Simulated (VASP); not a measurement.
Wanted: the native input for a VASP 6.6.1 run.

- Task: single point
- Functional: PBE
- Potentials or basis: VASP PAW PBE potentials, release 64 (O, Se, Hg)
- Cutoff: 520 eV
- k mesh: 8 × 8 × 8
- Occupations: fermi-dirac, width 0.02 eV
- Spin: no spin polarisation
- Dipole correction: no
- Further INCAR settings: ALGO = Fast; EDIFF = 1e-06; NBANDS = 26

The structure of Hg2SeO lies in POSCAR:

```
Hg2SeO
1.0
    1.9027849804      1.0985734206      6.4605908033
   -1.9027849804      1.0985734206      6.4605908033
    0.0000000000     -2.1971468413      6.4605908033
O Se Hg
1 1 2
Direct
   -0.0037477411     -0.0037477411     -0.0037477411
    0.5074511314      0.5074511314      0.5074511314
    0.6388985105      0.6388985105      0.6388985105
    0.1073980990      0.1073980990      0.1073980990
```

The cell was built by a generator and needn't be a form met in nature.

The cell isn't the ideal one: hydrostatic strain -4.2%.

One way to write it, as run:

INCAR

```
SYSTEM = Hg2SeO
PREC = Accurate ; ENCUT = 520
EDIFF = 1E-6 ; ISMEAR = -1
SIGMA = 0.02 ; LREAL = .False.
LASPH = .True. ; NELM = 100
ALGO = Fast ; ISIF = 2
LWAVE = .False. ; LCHARG = .False.
GGA = PE ; NBANDS = 26
```

KPOINTS

```
regular mesh
0
Gamma
  8 8 8
  0 0 0
```

Potentials or basis: VASP PAW PBE potentials, release 64 (O, Se, Hg).

Launch:

```bash
$ cat potpaw_PBE.64/O/POTCAR potpaw_PBE.64/Se/POTCAR potpaw_PBE.64/Hg/POTCAR > POTCAR
$ mpirun -np 1 vasp_std > vasp.out
```

It gave:

```yaml
Pressure: 14.5 GPa
Largest_force: 0.173 eV/Å
Band_gap_on_the_k_mesh: none (metal or under the smearing width)
```

Run time: 6.8 min on 1 thread of Intel(R) Xeon(R) Platinum 8259CL CPU @ 2.50GHz (Skylake/Cascade Lake) (shared host), peak memory 0.47 GiB.
